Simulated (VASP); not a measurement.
VASP runs on MnAs (NiAs type) share one base input (PBE GGA, plane waves, VASP's PBE PAW potentials (set 64)) and change the settings named in each case.

### KPOINTS
```
Automatic mesh
0
Gamma
9 9 5
0 0 0
```

File POSCAR:
```
MnAs
1.0
  1.8600000000  -3.2216140000   0.0000000000
  1.8600000000   3.2216140000   0.0000000000
  0.0000000000   0.0000000000   5.7000000000
Mn As
2 2
Cartesian
  0.0000000000   0.0000000000   2.8500000000
  0.0000000000   0.0000000000   0.0000000000
  1.8600000000   1.0738734811   1.4250000000
  1.8600000000  -1.0738734811   4.2750000000
```

INCAR:
```
SYSTEM = MnAs
PREC = Accurate
ENCUT = 400
EDIFF = 1E-6
NELM = 100
ALGO = Normal
LREAL = .FALSE.
LASPH = .TRUE.
ISMEAR = 1
SIGMA = 0.1
GGA = PE
LMAXMIX = 4
ISPIN = 2
MAGMOM = 3.6 3.6 0.0 0.0
LORBIT = 10
LWAVE = .FALSE.
LCHARG = .FALSE.
ISIF = 2
```

POTCAR, in this order: Mn_pv As (PBE.64 set). Program: vasp_std.

```
change                             E(σ→0) (eV/atom)  pressure (GPa)  moment (μB)  −TS (eV)
---------------------------------  ----------------  --------------  -----------  --------
base run                                    -7.0520           -4.58         6.27    0.0006
ISPIN = 1, the spin start removed           -6.6367          -20.35            -    0.0015
MAGMOM = 0 0 0 0                            -6.6367          -20.36         0.00    0.0015
MAGMOM = 0.72 0.72 0.0 0.0                  -7.0520           -4.56         6.27    0.0006
MAGMOM = 5.6 5.6 0.0 0.0                    -7.0520           -4.59         6.27    0.0006
MAGMOM = 3.6 -3.6 0.0 0.0                   -7.0169           -6.31         0.00    0.0010
NUPDOWN = 0                                 -6.6367          -20.35         0.00    0.0015
NUPDOWN = 1                                 -6.6665          -19.42         1.00   -0.0037
NUPDOWN = 2                                 -6.7407          -18.40         2.00    0.0016
NUPDOWN = 5                                     ___             ___         5.00       ___
NUPDOWN = 7                                 -7.0349           -0.70         7.00    0.0013
```

### Question
Some entries are withheld; supply them.

### Answer

- NUPDOWN = 5, E(σ→0) (eV/atom): -6.9996
- NUPDOWN = 5, pressure (GPa): -10.76
- NUPDOWN = 5, −TS (eV): -0.0005

The moments were started parallel in the base run. The antiparallel start (MAGMOM = 3.6 -3.6 0.0 0.0) ended higher in energy.

The compound is MnAs in the NiAs type structure. The cell was not relaxed at this level.
